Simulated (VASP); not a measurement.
OSZICAR of a VASP run on TiS$_{2}$ (1T layered):

**OSZICAR**
```
       N       E                     dE             d eps       ncg     rms          rms(c)
DAV:   1     0.193882639277E+03    0.19388E+03   -0.12057E+04  1120   0.151E+03
DAV:   2    -0.195828910497E+02   -0.21347E+03   -0.21195E+03  1224   0.386E+02
DAV:   3    -0.421245421892E+02   -0.22542E+02   -0.22405E+02  1792   0.113E+02
DAV:   4    -0.427836219300E+02   -0.65908E+00   -0.65850E+00  1544   0.199E+01
DAV:   5    -0.428164788574E+02   -0.32857E-01   -0.32855E-01  1824   0.359E+00    0.155E+01
DAV:   6    -0.359736868651E+02    0.68428E+01   -0.35480E+01  1432   0.627E+01    0.961E+00
DAV:   7    -0.336007678470E+02    0.23729E+01   -0.12766E+01  1528   0.253E+01    0.589E+00
DAV:   8    -0.329382593819E+02    0.66251E+00   -0.39836E+00  1496   0.158E+01    0.311E+00
DAV:   9    -0.333651780515E+02   -0.42692E+00   -0.91319E-01  1120   0.842E+00    0.126E+00
DAV:  10    -0.334317362684E+02   -0.66558E-01   -0.49353E-01  1304   0.647E+00    0.406E-01
DAV:  11    -0.334759972885E+02   -0.44261E-01   -0.93276E-02  1288   0.274E+00    0.368E-01
DAV:  12    -0.334832855928E+02   -0.72883E-02   -0.11546E-02  1152   0.110E+00    0.210E-01
DAV:  13    -0.334832859705E+02   -0.37770E-06   -0.64702E-03  1328   0.904E-01    0.737E-02
DAV:  14    -0.334844249598E+02   -0.11390E-02   -0.15636E-03  1160   0.503E-01    0.655E-02
DAV:  15    -0.334846945674E+02   -0.26961E-03   -0.98370E-04  1488   0.353E-01    0.172E-02
DAV:  16    -0.334847159276E+02   -0.21360E-04   -0.10809E-04  1272   0.119E-01    0.152E-02
DAV:  17    -0.334847065570E+02    0.93706E-05   -0.25902E-05  1312   0.629E-02    0.701E-03
DAV:  18    -0.334847235154E+02   -0.16958E-04   -0.10618E-05  1200   0.368E-02    0.202E-03
DAV:  19    -0.334847182457E+02    0.52697E-05   -0.13728E-06  1560   0.129E-02    0.104E-03
DAV:  20    -0.334847192012E+02   -0.95555E-06   -0.34854E-07  1352   0.650E-03    0.146E-03
DAV:  21    -0.334847184295E+02    0.77177E-06   -0.23117E-07   872   0.375E-03    0.876E-04
DAV:  22    -0.334847193354E+02   -0.90596E-06   -0.14368E-07   632   0.408E-03    0.518E-04
DAV:  23    -0.334847191934E+02    0.14207E-06   -0.14869E-08   656   0.126E-03    0.364E-04
DAV:  24    -0.334847189581E+02    0.23523E-06   -0.89106E-09   592   0.110E-03    0.302E-04
DAV:  25    -0.334847192449E+02   -0.28674E-06   -0.37324E-09   632   0.766E-04    0.116E-04
DAV:  26    -0.334847190930E+02    0.15185E-06   -0.21081E-09   632   0.566E-04    0.796E-05
DAV:  27    -0.334847191551E+02   -0.62073E-07   -0.92126E-10   632   0.332E-04
   1 F= -.33484719E+02 E0= -.33484719E+02  d E =0.000000E+00
       N       E                     dE             ncg
       N       E                     dE             ncg
```

Question: Which electronic solver shows in the log?

Answer: It is blocked Davidson (ALGO = Normal, or the opening steps of other solvers). The INCAR had ALGO = Normal.

Question: Can the final energy be trusted as converged?

Answer: Self-consistency was reached. It stopped with EDIFF = 1E-7, NELM = 100 (r2SCAN meta-GGA, plane waves, VASP's PBE PAW potentials (set 64)).

The compound is TiS2 in the 1T layered structure. It was relaxed first, which changed the volume by +6 %.
